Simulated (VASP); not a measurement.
# The low-index faces of Al

Which face of Al is cheapest, and which holds its electrons hardest?

Program: VASP 6.6.1. Level of theory: PBEsol; plane waves and PAW (Al). Results are calculated unless marked as measured.

Most raw output is cut from this account.

## (1) Starting point

It takes space group Fm-3m (No. 225, cubic). The conventional cell has a = 4.050 Å, b = 4.050 Å, c = 4.050 Å, α = 90.00°, β = 90.00°, γ = 90.00°. Nearest to Al lie 12 Al at 2.86 Å.

## (2) The bulk reference, job relaxation, k-mesh 16×16×16

The bulk crystal is relaxed first, so that the slabs are cut at this functional's lattice.

INCAR reads:

```
SYSTEM = Al
PREC = Accurate
ENCUT = 420
EDIFF = 1E-06
NELM = 120
ISMEAR = 1
SIGMA = 0.15
LREAL = .FALSE.
ALGO = Normal
GGA = PS
NBANDS = 7
LORBIT = 11
LWAVE = .FALSE.
LCHARG = .FALSE.
KPAR = 4
IBRION = 2
NSW = 30
ISIF = 3
EDIFFG = -0.01
POTIM = 0.4
```

POSCAR reads:

```
Al
1.0
    0.0000000000      2.0250000000      2.0250000000
    2.0250000000      0.0000000000      2.0250000000
    2.0250000000      2.0250000000      0.0000000000
Al
1
Direct
    0.0000000000      0.0000000000      0.0000000000
```

KPOINTS reads:

```
Automatic mesh
0
Gamma
16 16 16
0 0 0
```

The projector-augmented-wave data sets are Al (PBE family, release 64).

Launch:

```
> mpirun -np 4 vasp_std
```

It took 4.6 s on 4 MPI ranks of Intel Xeon Platinum 8259CL at 2.50GHz (Skylake/Cascade Lake), shared host; peak memory 0.5 GiB.

This run has no spin polarisation. Its electron count is odd, so without a moment it is a metal by construction. The PAW data sets were made with PBE, which is usual practice but a small mismatch for other functionals. The run keeps the 48 symmetry operations of its start, so it cannot find a distortion of lower symmetry.

Relaxation path:

```
step  energy less that of the first step (eV)  largest force (eV/Å)  pressure (GPa)  volume (Å³)
   1                                   0.0000                0.0000           -2.05        16.61
   2                                  -0.0028                0.0000           -0.10        16.20
   3                                  -0.0028                0.0000           -0.01        16.18
```

```
conventional cell, symmetrised  before  after  change
                         a (Å)   4.050  4.015  -0.9 %
                         b (Å)   4.050  4.015  -0.9 %
                         c (Å)   4.050  4.015  -0.9 %
              volume (Å³/atom)   16.61  16.18  -2.5 %
```

The relaxed structure:

```xyz
1
Lattice="0.0000 2.0076 2.0076 2.0076 0.0000 2.0076 2.0076 2.0076 0.0000" Properties=species:S:1:pos:R:3 pbc="T T T"
Al    0.0000    0.0000    0.0000
```

Numbers from this step:

```
electronic cycles       : 16
electrons               : 3
free energy (TOTEN)     : -4.097 eV
energy at zero smearing : -4.098 eV
Fermi energy            : 8.186 eV
metallic                : yes
```

The run ended after 3 ionic steps, 0.003 eV below its first step, once forces and stress met EDIFFG = -0.01.

Energy at zero smearing: -4.09767 eV.

## (3) The bulk reference, job self-consistent run, k-mesh 20×20×20

INCAR reads:

```
SYSTEM = Al
PREC = Normal
ENCUT = 320
EDIFF = 1E-06
NELM = 120
ISMEAR = 1
SIGMA = 0.15
LREAL = .FALSE.
ALGO = Fast
GGA = PS
NBANDS = 7
LORBIT = 11
LWAVE = .FALSE.
LCHARG = .FALSE.
KPAR = 4
```

POSCAR reads:

```
Al
1.0
    0.0000000000      2.0076410359      2.0076410359
    2.0076410359      0.0000000000      2.0076410359
    2.0076410359      2.0076410359      0.0000000000
Al
1
Direct
    0.0000000000      0.0000000000      0.0000000000
```

KPOINTS reads:

```
Automatic mesh
0
Gamma
20 20 20
0 0 0
```

Launch:

```
> mpirun -np 4 vasp_std
```

Wall time 1.8 s (4 MPI ranks); peak memory 0.41 GiB; 5.1 s of CPU time.

This step gave:

```
electronic cycles       : 11
free energy (TOTEN)     : -4.089 eV
energy at zero smearing : -4.089 eV
Fermi energy            : 8.211 eV
```

Energy at zero smearing: -4.08865 eV.

The run ends at a pressure of -0.08 GPa.

## (4) Surface relaxation, 7 atoms, face Al(111)

System of this step: Al(111). The cell holds 7 atoms: 7 Al. Its edges and angles: a = 2.839 Å, b = 2.839 Å, c = 28.909 Å, α = 90.0°, β = 90.0°, γ = 60.0°. It derives from Al. 7 layers of fcc Al, cut at this functional's lattice. Vacuum lies along c.

All atoms relax at the fixed cell.

INCAR reads:

```
SYSTEM = Al
PREC = Normal
ENCUT = 320
EDIFF = 1E-05
NELM = 120
ISMEAR = 1
SIGMA = 0.15
LREAL = .FALSE.
ALGO = Fast
GGA = PS
NBANDS = 17
LORBIT = 11
LWAVE = .FALSE.
LCHARG = .FALSE.
KPAR = 4
IBRION = 2
NSW = 40
ISIF = 2
EDIFFG = -0.03
POTIM = 0.4
MAXMIX = 40
```

POSCAR reads:

```
Al
1.0
    2.8392331813      0.0000000000      0.0000000000
    1.4196165907      2.4588480623      0.0000000000
    0.0000000000      0.0000000000     28.9093451102
Al
7
Direct
    0.0000000000      0.0000000000      0.2594316800
    0.3333333300      0.3333333300      0.3396211200
    0.6666666700      0.6666666700      0.4198105600
    0.0000000000      0.0000000000      0.5000000000
    0.3333333300      0.3333333300      0.5801894400
    0.6666666700      0.6666666700      0.6603788800
    0.0000000000      0.0000000000      0.7405683200
```

KPOINTS reads:

```
Automatic mesh
0
Gamma
12 12 1
0 0 0
```

Launch:

```
> mpirun -np 4 vasp_std
```

Wall time 9.4 s (4 MPI ranks); peak memory 0.63 GiB.

The run keeps the 12 symmetry operations of its start, so it cannot find a distortion of lower symmetry.

The steps of the relaxation:

```
step  energy less that of the first step (eV)  largest force (eV/Å)
   1                                   0.0000                0.1262
   2                                  -0.0018                0.0799
   3                                  -0.0030                0.0030
```

The atoms that moved most (Å):

```
atom     dx     dy      dz  length
 Al6  0.000  0.000  -0.013   0.013
 Al2  0.000  0.000   0.013   0.013
 Al5  0.000  0.000   0.009   0.009
 Al3  0.000  0.000  -0.009   0.009
 Al7  0.000  0.000   0.007   0.007
 Al1  0.000  0.000  -0.007   0.007
```

The relaxed structure:

```xyz
7
Lattice="2.8392 0.0000 0.0000 1.4196 2.4588 0.0000 0.0000 0.0000 28.9093" Properties=species:S:1:pos:R:3
Al    0.0000    0.0000    7.4928
Al    1.4196    0.8196    9.8316
Al    2.8392    1.6392   12.1270
Al    0.0000    0.0000   14.4547
Al    1.4196    0.8196   16.7824
Al    2.8392    1.6392   19.0778
Al    0.0000    0.0000   21.4165
```

This step gave:

| Quantity | Value |
| --- | --- |
| electronic cycles | 29 |
| electrons | 21 |
| free energy (TOTEN) | -27.80 eV |
| energy at zero smearing | -27.80 eV |
| Fermi energy | 2.767 eV |

The run ended after 3 ionic steps, 0.003 eV below its first step, once the forces on the free atoms met EDIFFG = -0.03.

## (5) Potential and states of the slab, 7 atoms, face Al(111)

A static run writes the electrostatic potential without exchange and correlation (LVHAR), which is flat in the vacuum and gives the level to count from. The dipole correction cancels the field that unlike faces would set up across the vacuum.

INCAR reads:

```
SYSTEM = Al
PREC = Normal
ENCUT = 320
EDIFF = 1E-06
NELM = 120
ISMEAR = 1
SIGMA = 0.15
LREAL = .FALSE.
ALGO = Fast
GGA = PS
NBANDS = 17
LORBIT = 11
LWAVE = .FALSE.
LCHARG = .TRUE.
KPAR = 4
IDIPOL = 3
LDIPOL = .TRUE.
DIPOL = 0.5 0.5 0.5
LVHAR = .TRUE.
LVACPOTAV = .TRUE.
NEDOS = 1500
```

POSCAR reads:

```
Al
1.0
    2.8392331813      0.0000000000      0.0000000000
    1.4196165907      2.4588480623      0.0000000000
    0.0000000000      0.0000000000     28.9093451102
Al
7
Direct
    0.0000000000      0.0000000000      0.2591836495
    0.3333333300      0.3333333300      0.3400821373
    0.6666666700      0.6666666700      0.4194833399
    0.0000000000      0.0000000000      0.5000000000
    0.3333333300      0.3333333300      0.5805166601
    0.6666666700      0.6666666700      0.6599178627
    0.0000000000      0.0000000000      0.7408163505
```

KPOINTS is that of step 4.

Launch:

```
> mpirun -np 4 vasp_std
```

It took 7.8 s on 4 MPI ranks; peak memory 0.59 GiB; 29 s of CPU time.

This step gave:

* electronic cycles: 22
* dipole moment: 0, 0, 0 e·Å
* vacuum levels: 6.892, 6.892 eV
* work functions of the upper and lower face: 4.125, 4.125 eV

The planar average of the electrostatic potential oscillates, so the rows of the table below give means over windows of 2.26 Å about each position, cut where the curve ends. Its maxima inside the range that stand out by 2 % of the span (Å: eV): 8.7: -0.419, 11.0: -0.606, 13.3: -0.493, 15.6: -0.493, 18.0: -0.606, 20.2: -0.419. Its minima: 7.5: -18.1, 9.8: -18.3, 12.1: -18.1, 14.5: -18.2, 16.8: -18.1, 19.1: -18.3, 21.5: -18.1.

Zero at the Fermi level. Table of planar average of the electrostatic potential by height; means over each step:

```
height (Å)  planar average of the electrostatic potential (eV)
      1.13                                                4.13
      3.39                                                4.12
      5.65                                                2.64
      7.91                                               -8.14
     10.17                                               -8.24
     12.43                                               -8.21
     14.69                                               -8.20
     16.95                                               -8.25
     19.21                                               -8.23
     21.47                                               -8.06
     23.73                                                3.65
     25.99                                                4.12
     28.25                                                4.13
```

Density of states in the PAW spheres, an atom over height of the layer and energy from the Fermi level.

Ten even steps from '_' (0.043 states/eV) to '@' (0.138 states/eV), each cell a mean:
```
##==::==::==##
##++++**++++##
**++==--==++**
@@%%@@%%@@%%@@
------::------
**--======--**
++==::**::==++
******++******
--****::****--
**==######==**
**++------++**
====--**--====
..::::__::::..
####%%**%%####
::..::==::..::
::--__..__--::
==--==--==--==
::----..----::
::::..--..::::
--..::..::..--
__::......::__
::..::++::..::
```
Columns: height of the layer (Å) from 7.5 to 21.4; rows upwards: energy from the Fermi level (eV) from -7.9 to 0.5.

Valence density in the ca plane at fractional y = 0.000, with atoms of Al within 0.2 Å of it. It is the smooth field of the valence electrons, not physical close to the nuclei.

Values in e/Å³, 5 rows by 16 columns, each cell a mean:
```
0.14 0.18 0.20 0.17 0.12 0.20 0.20 0.14 0.18 0.20 0.17 0.11 0.08 0.01 0.00 0.00
0.19 0.21 0.20 0.19 0.20 0.19 0.21 0.19 0.21 0.20 0.19 0.19 0.07 0.01 0.00 0.00
0.21 0.21 0.19 0.18 0.20 0.18 0.21 0.21 0.21 0.19 0.18 0.19 0.06 0.01 0.00 0.00
0.18 0.20 0.20 0.20 0.19 0.19 0.21 0.17 0.20 0.20 0.19 0.18 0.07 0.01 0.00 0.00
0.14 0.17 0.20 0.16 0.09 0.20 0.19 0.13 0.17 0.20 0.16 0.08 0.08 0.01 0.00 0.00
```
Columns run along c (16.0 Å, from fractional 0.36 to 0.91 of the cell), rows up along a (2.8 Å). Atoms in or near the plane, at fractional coordinates: Al at (0.50, 0.00), Al at (0.74, 0.00).

The map of layer states is cut here 0.5 eV above the Fermi level, so it leaves out the states above that.

The vacuum level lies 4.12 eV above the Fermi level at the upper face; both faces agree, as the slab has next to no dipole.

The program found no field-free point at its default tolerance, but its printed level agrees with the flat part of the planar average.

On this mesh the fine structure of the density of states is sampling noise, and high empty states may be cut by the number of bands.

## (6) Relaxing the slab, 7 atoms, face Al(100)

INCAR reads:

```
SYSTEM = Al
PREC = Normal
ENCUT = 320
EDIFF = 1E-05
NELM = 120
ISMEAR = 1
SIGMA = 0.15
LREAL = .FALSE.
ALGO = Fast
GGA = PS
NBANDS = 17
LORBIT = 11
LWAVE = .FALSE.
LCHARG = .FALSE.
KPAR = 4
IBRION = 2
NSW = 40
ISIF = 2
EDIFFG = -0.03
POTIM = 0.4
MAXMIX = 40
```

POSCAR reads:

```
Al
1.0
    2.8392331813      0.0000000000      0.0000000000
    0.0000000000      2.8392331813      0.0000000000
    0.0000000000      0.0000000000     27.0458462154
Al
7
Direct
    0.0000000000      0.0000000000      0.2773069100
    0.5000000000      0.5000000000      0.3515379400
    0.0000000000      0.0000000000      0.4257689700
    0.5000000000      0.5000000000      0.5000000000
    0.0000000000      0.0000000000      0.5742310300
    0.5000000000      0.5000000000      0.6484620600
    0.0000000000      0.0000000000      0.7226930900
```

KPOINTS reads:

```
Automatic mesh
0
Gamma
11 11 1
0 0 0
```

Launch:

```
> mpirun -np 4 vasp_std
```

Wall time 9.6 s (4 MPI ranks); peak memory 0.65 GiB; 36 s of CPU time.

The run keeps the 16 symmetry operations of its start, so it cannot find a distortion of lower symmetry.

Relaxation path:

```
step  energy less that of the first step (eV)  largest force (eV/Å)
   1                                   0.0000                0.0676
   2                                  -0.0003                0.0530
   3                                  -0.0009                0.0140
```

The atoms that moved most (Å):

```
atom     dx     dy      dz  length
 Al3  0.000  0.000   0.010   0.010
 Al5  0.000  0.000  -0.010   0.010
```

The relaxed structure:

```cif
data_structure
_symmetry_space_group_name_H-M 'P 1'
_symmetry_Int_Tables_number 1
_cell_length_a 2.8392
_cell_length_b 2.8392
_cell_length_c 27.0458
_cell_angle_alpha 90.000
_cell_angle_beta 90.000
_cell_angle_gamma 90.000
_cell_volume 218.02
loop_
_atom_site_label
_atom_site_type_symbol
_atom_site_fract_x
_atom_site_fract_y
_atom_site_fract_z
_atom_site_occupancy
Al1 Al 0.00000 0.00000 0.27718 1
Al2 Al 0.50000 0.50000 0.35154 1
Al3 Al 0.00000 0.00000 0.42615 1
Al4 Al 0.50000 0.50000 0.50000 1
Al5 Al 0.00000 0.00000 0.57385 1
Al6 Al 0.50000 0.50000 0.64846 1
Al7 Al 0.00000 0.00000 0.72282 1
```

This step gave:

* electronic cycles: 27
* free energy (TOTEN): -27.49 eV
* energy at zero smearing: -27.49 eV
* Fermi energy: 2.270 eV

The run ended after 3 ionic steps, 0.001 eV below its first step, once the forces on the free atoms met EDIFFG = -0.03.

## (7) Vacuum level and density of states, 7 atoms, face Al(100)

INCAR reads:

```
SYSTEM = Al
PREC = Normal
ENCUT = 320
EDIFF = 1E-06
NELM = 120
ISMEAR = 1
SIGMA = 0.15
LREAL = .FALSE.
ALGO = Fast
GGA = PS
NBANDS = 17
LORBIT = 11
LWAVE = .FALSE.
LCHARG = .TRUE.
KPAR = 4
IDIPOL = 3
LDIPOL = .TRUE.
DIPOL = 0.5 0.5 0.5
LVHAR = .TRUE.
LVACPOTAV = .TRUE.
NEDOS = 1500
```

POSCAR reads:

```
Al
1.0
    2.8392331813      0.0000000000      0.0000000000
    0.0000000000      2.8392331813      0.0000000000
    0.0000000000      0.0000000000     27.0458462154
Al
7
Direct
    0.0000000000      0.0000000000      0.2771756159
    0.5000000000      0.5000000000      0.3515424789
    0.0000000000      0.0000000000      0.4261547499
    0.5000000000      0.5000000000      0.5000000000
    0.0000000000      0.0000000000      0.5738452501
    0.5000000000      0.5000000000      0.6484575211
    0.0000000000      0.0000000000      0.7228243841
```

KPOINTS is that of step 6.

Launch:

```
> mpirun -np 4 vasp_std
```

The job ended after 8 s (4 MPI ranks; peak memory 0.61 GiB).

Numbers from this step:

```
electronic cycles                          : 22
Fermi energy                               : 2.271 eV
vacuum levels                              : 6.505, 6.505 eV
work functions of the upper and lower face : 4.234, 4.234 eV
```

The planar average of the electrostatic potential oscillates, so the rows of the table below give means over windows of 2.03 Å about each position, cut where the curve ends. Its maxima inside the range that stand out by 2 % of the span (Å: eV): 8.5: -2.15, 10.5: -2.12, 12.5: -2.21, 14.5: -2.21, 16.6: -2.12, 18.6: -2.15. Its minima: 7.5: -15.3, 9.5: -15.5, 11.5: -15.6, 13.5: -15.6, 15.6: -15.6, 17.6: -15.5, 19.5: -15.3.

Zero at the Fermi level. Table of planar average of the electrostatic potential by height; means over each step:

```
height (Å)  planar average of the electrostatic potential (eV)
      1.01                                                4.23
      3.04                                                4.23
      5.08                                                3.96
      7.11                                               -6.74
      9.14                                               -8.13
     11.17                                               -8.13
     13.20                                               -8.18
     15.23                                               -8.16
     17.26                                               -8.11
     19.29                                               -7.93
     21.32                                                2.87
     23.35                                                4.23
     25.38                                                4.23
```

Density of states in the PAW spheres, an atom over height of the layer and energy from the Fermi level.

Ten even steps from '_' (0.026 states/eV) to '@' (0.174 states/eV), each cell a mean:
```
==============
@@**++%%++**@@
==----------==
====--::--====
##++##++##++##
**==++++++==**
**==------==**
++++::==::++++
==--==--==--==
++++==--==++++
++==++++++==++
::----==----::
--::::::::::--
====------====
----======----
::--::::::--::
------==------
::::--::--::::
::::::..::::::
::::::::::::::
..::--==--::..
....______....
```
Columns: height of the layer (Å) from 7.5 to 19.5; rows upwards: energy from the Fermi level (eV) from -7.9 to 0.5.

Valence density in the ca plane at fractional y = 0.000, with atoms of Al within 0.2 Å of it. It is the smooth field of the valence electrons, not physical close to the nuclei.

Ten even steps from '0' (0.00 e/Å³) to '9' (0.22 e/Å³), each cell a mean:
```
87656796237976568962378765678623663100000000
98767899779987678997799776789977753100000000
98888899999988888999999888889999742100000000
88998889999889998999998899988999642100000000
88888889999988888999998888889999742100000000
98777899899987778998999877789998752100000000
97666797458976668974589766689745763100000000
87656785116875568850168755678501563100000000
```
Columns run along c (16.0 Å, from fractional 0.32 to 0.91 of the cell), rows up along a (2.8 Å). Atoms in or near the plane, at fractional coordinates: Al at (0.43, 0.00), Al at (0.57, 0.00), Al at (0.72, 0.00).

The map of layer states is cut here 0.5 eV above the Fermi level, so it leaves out the states above that.

The vacuum level lies 4.23 eV above the Fermi level at the upper face; both faces agree, as the slab has next to no dipole.

The program found no field-free point at its default tolerance, but its printed level agrees with the flat part of the planar average.

On this mesh the fine structure of the density of states is sampling noise, and high empty states may be cut by the number of bands.

## (8) Surface relaxation, 9 atoms, face Al(110)

System of this step: Al(110). The cell holds 9 atoms: 9 Al. Its edges and angles: a = 4.015 Å, b = 2.839 Å, c = 26.357 Å, α = 90.0°, β = 90.0°, γ = 90.0°. It derives from Al. 9 layers of fcc Al, cut at this functional's lattice. Vacuum lies along c.

INCAR reads:

```
SYSTEM = Al
PREC = Normal
ENCUT = 320
EDIFF = 1E-05
NELM = 120
ISMEAR = 1
SIGMA = 0.15
LREAL = .FALSE.
ALGO = Fast
GGA = PS
NBANDS = 22
LORBIT = 11
LWAVE = .FALSE.
LCHARG = .FALSE.
KPAR = 4
IBRION = 2
NSW = 40
ISIF = 2
EDIFFG = -0.03
POTIM = 0.4
MAXMIX = 40
```

POSCAR reads:

```
Al
1.0
    4.0152820718      0.0000000000      0.0000000000
    0.0000000000      2.8392331813      0.0000000000
    0.0000000000      0.0000000000     26.3569327254
Al
9
Direct
    0.0000000000      0.0000000000      0.2845551100
    0.5000000000      0.5000000000      0.3384163400
    0.0000000000      0.0000000000      0.3922775600
    0.5000000000      0.5000000000      0.4461387800
    0.0000000000      0.0000000000      0.5000000000
    0.5000000000      0.5000000000      0.5538612200
    0.0000000000      0.0000000000      0.6077224400
    0.5000000000      0.5000000000      0.6615836600
    0.0000000000      0.0000000000      0.7154448900
```

KPOINTS reads:

```
Automatic mesh
0
Gamma
8 11 1
0 0 0
```

Launch:

```
> mpirun -np 4 vasp_std
```

The job ended after 46 s (4 MPI ranks; peak memory 0.82 GiB).

The run keeps the 8 symmetry operations of its start, so it cannot find a distortion of lower symmetry.

[end of part 1 of 2]

[Lines on the potential files, build, host, timing and source positions are cut from VASP's logs without a mark.]

[Logs are printed without paths, hosts, clocks, repeated set-up lines and the standing remarks that a program may print on its own settings, such as how far it seeks lower states.]

[Hosts, paths, dates, database ids (printed as entryN), source tags and the programs' standing remarks are cut or masked in the printed files.]

[Runs that stopped without an error message from VASP are left out.]

[In band tables of VASP the shares of atoms and orbitals are scaled to a sum of 1 inside the atoms' spheres.]
